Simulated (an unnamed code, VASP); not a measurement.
# Cross-check of H23C11 (amorphous polyisobutylene at 640 K) between VASP and the unnamed code, part 2 of 2

Aim: how closely do two programs agree when they are given the same cell, functional and k mesh? Of the first pair: The structure shown is the start of the unnamed-code relaxation below; VASP solves that cell, so the two are compared at the walk's first step.

VASP 6.6.1 and the unnamed code.

So far: The starting structure; the unnamed code: relaxation, PBE with D3(BJ); VASP: single point, PBE with D3(BJ), start cell, pair 1.

**4. Comparison**

Known differences besides the potentials themselves: the cutoff is 420 eV in the unnamed code and 520 eV in VASP (PREC = Accurate, projectors in real space). Total energies have different zeros and are not compared.

The largest component of a force difference here is 28 meV/Å. Moments aren't recorded for both runs of this pair, so they may hold unlike magnetic states. The cell carries a charge of -1 e against a uniform background, so its pressure also hangs on how the neutralising background is counted, and in a defect's cell a gap may be the spacing between its levels.

**5. The unnamed code: relaxation, PBE with D3(BJ)**

This run makes the geometry at which the two programs are then compared.

The structure compared here is the end of the unnamed-code relaxation.

This is the run of step 2 again, met here at its other cell.

**6. VASP: single point, PBE with D3(BJ), relaxed atoms in a fixed cell, pair 2**

The same cell, functional, mesh and smearing now go to VASP, with its own data sets.

Contents of INCAR:

```
SYSTEM = H23C11
PREC = Accurate
ENCUT = 520
EDIFF = 1E-06
NELM = 200
ISMEAR = -1
SIGMA = 0.01
LREAL = Auto
ALGO = Normal
GGA = PE
IVDW = 12
NELECT = 269
NBANDS = 229
ISPIN = 2
MAGMOM = 0 0 0 0 0 -0 0 0 0 0 0 0 0 0 0 0 0 0 0 0 0 0 0 0 0 0 0 -0 0 0 0 0 0 0 0 0 0 0 0 -0 0 0 0 0 -0 0 -0 0 0 -0 -0 0 0 -0 0 0 0 0 0 -0 0 0 0 -0 0 -0 0 0 -0 0 0 0 0 0 0 0 0 0 0 -0 0 0 0 -0 0 0 0 0 0 0 0 0 0 -0 -0 -0 0 0 -0 0 0 0 0 0 0 0 -0 0 0 0 0 0 0 0 0 0 0 0 0 0 0 0 0 -0 0 0 0 0 -0 -0 -0 -0 0 0 -0 0
LORBIT = 11
LWAVE = .FALSE.
LCHARG = .FALSE.
ISIF = 2
LASPH = .TRUE.
GGA_COMPAT = .FALSE.
```

Contents of POSCAR:

```
H23C11
1.0
   11.4289300000      0.0000000000      0.0000000000
    0.0000000000     11.4289300000      0.0000000000
    0.0000000000      0.0000000000     11.4289300000
C H
44 92
Direct
    0.0517600000      0.5814300000      0.9144100000
    0.0009700000      0.5436500000      0.7964500000
    0.9189200000      0.4360900000      0.7986000000
    0.8135400000      0.4615400000      0.8790500000
    0.9826200000      0.3282400000      0.8487100000
    0.8640700000      0.4090100000      0.6764700000
    0.9333000000      0.3960200000      0.5587400000
    0.9607200000      0.5190200000      0.5103800000
    0.0487600000      0.3290300000      0.5734200000
    0.8437800000      0.3313600000      0.4773600000
    0.8682100000      0.2823300000      0.3516900000
    0.7451400000      0.2640500000      0.2988200000
    0.9327000000      0.3696700000      0.2724400000
    0.9322400000      0.1624700000      0.3664600000
    0.9922900000      0.0900300000      0.2670000000
    0.1018500000      0.1539000000      0.2207000000
    0.0346700000      0.9780500000      0.3291500000
    0.9030000000      0.0636700000      0.1681000000
    0.9188600000      0.9671000000      0.0732700000
    0.8233900000      0.9908800000      0.9809800000
    0.8965100000      0.8434500000      0.1218600000
    0.0380500000      0.9700800000      0.0114700000
    0.4897500000      0.3172600000      0.6596600000
    0.5195800000      0.2675200000      0.7801600000
    0.4430700000      0.1651700000      0.8268700000
    0.3166100000      0.2091000000      0.8418300000
    0.4927700000      0.1344900000      0.9479500000
    0.4513400000      0.0637600000      0.7359400000
    0.4187600000      0.9345300000      0.7623300000
    0.5117400000      0.8733800000      0.8387500000
[... 100 atom lines left out ...]
    0.4585600000      0.7026400000      0.0694800000
    0.3671300000      0.6033200000      0.9936300000
    0.3044200000      0.7108500000      0.0865600000
    0.2696200000      0.4217500000      0.2432300000
    0.2626800000      0.4442000000      0.0894100000
    0.1920300000      0.5439200000      0.1857400000
```

Contents of KPOINTS:

```
Automatic mesh
0
Gamma
1 1 1
0 0 0
```

Potentials, in the order of the species: C and H (PBE family, release 64).

Run with:

```sh
$ export OMP_NUM_THREADS=3
$ mpirun -np 1 vasp_gam
```

Numbers of over 12 decimals in the logs are rounded to 6 here.

The log of the run:

```text
[... set-up lines as in an earlier step ...]
 entering main loop
       N       E                     dE             d eps       ncg     rms          rms(c)
DAV:   1     0.164943043672E+04    0.16494E+04   -0.12635E+05   924   0.103E+03
DAV:   2    -0.577425504203E+03   -0.22269E+04   -0.21084E+04  1150   0.240E+02
DAV:   3    -0.808115710736E+03   -0.23069E+03   -0.22887E+03  1200   0.781E+01
DAV:   4    -0.814858560269E+03   -0.67428E+01   -0.67192E+01  1216   0.154E+01
DAV:   5    -0.815054364853E+03   -0.19580E+00   -0.19551E+00  1280   0.246E+00BRMIX: very serious problems
 the old and the new charge density differ
 old charge density:   268.00000 new  269.00000
    0.441E+01
DAV:   6    -0.750658822504E+03    0.64396E+02   -0.94950E+01  1056   0.150E+01    0.223E+01
DAV:   7    -0.739374387306E+03    0.11284E+02   -0.25826E+01  1184   0.814E+00    0.115E+01
DAV:   8    -0.737664760185E+03    0.17096E+01   -0.52335E+00  1224   0.395E+00    0.276E+00
DAV:   9    -0.737490027663E+03    0.17473E+00   -0.10673E+00  1080   0.176E+00    0.114E+00
[...]
DAV:  19    -0.737545395954E+03   -0.36700E-05   -0.11767E-05  1088   0.770E-03    0.442E-03
DAV:  20    -0.737545397250E+03   -0.12959E-05   -0.29412E-06   856   0.403E-03    0.278E-03
DAV:  21    -0.737545397483E+03   -0.23333E-06   -0.99199E-07   808   0.240E-03
   1 F= -.74349467E+03 E0= -.74348774E+03  d E =-.138629E-01  mag=    -0.0003
```

OUTCAR, selected parts (step 6):

```text
 magnetization (x)
# of ion       s       p       d       tot
------------------------------------------
    1        0.000   0.000   0.000   0.000
    2        0.000   0.000   0.000   0.000
    3       -0.000  -0.000   0.000  -0.000
    4        0.000   0.000   0.000   0.000
    5        0.000   0.000   0.000   0.000
    6        0.000   0.000   0.000   0.000
[...]
134       -0.000   0.000   0.000  -0.000
  135       -0.000   0.000   0.000  -0.000
  136       -0.000   0.000   0.000  -0.000
--------------------------------------------------
tot          0.000   0.000   0.000   0.000
```

The run ends at a pressure of 0.06 GPa, with forces up to 0.062 eV/Å.

**7. Comparison**

The largest component of a force difference here is 26 meV/Å. The cell carries a charge of -1 e against a uniform background, so its pressure also hangs on how the neutralising background is counted, and in a defect's cell a gap may be the spacing between its levels.

**8. Summary of results**

- r.m.s. force difference (single point, PBE with D3(BJ), start cell, pair 1): 12 meV/Å
- r.m.s. force difference (single point, PBE with D3(BJ), relaxed atoms in a fixed cell, pair 2): 12 meV/Å

In words: The r.m.s. force difference is 12 meV/Å (single point, PBE with D3(BJ), relaxed atoms in a fixed cell, pair 2), at about the 12 meV/Å picked in this series as the mark of a large difference. What causes the difference of the single point, PBE with D3(BJ), relaxed atoms in a fixed cell, pair 2 pair stays open here. How closely two codes agree says nothing of how well the functional describes the real material.

[Lines on the potential files, build, host, timing and source positions are cut from VASP's logs without a mark.]

[Logs are printed without paths, hosts, clocks, repeated set-up lines and the standing remarks that a program may print on its own settings, such as how far it seeks lower states.]

[Hosts, paths, dates, database ids (printed as entryN), source tags and the programs' standing remarks are cut or masked in the printed files.]

[VASP runs that did not converge can be left out without a line of their own.]
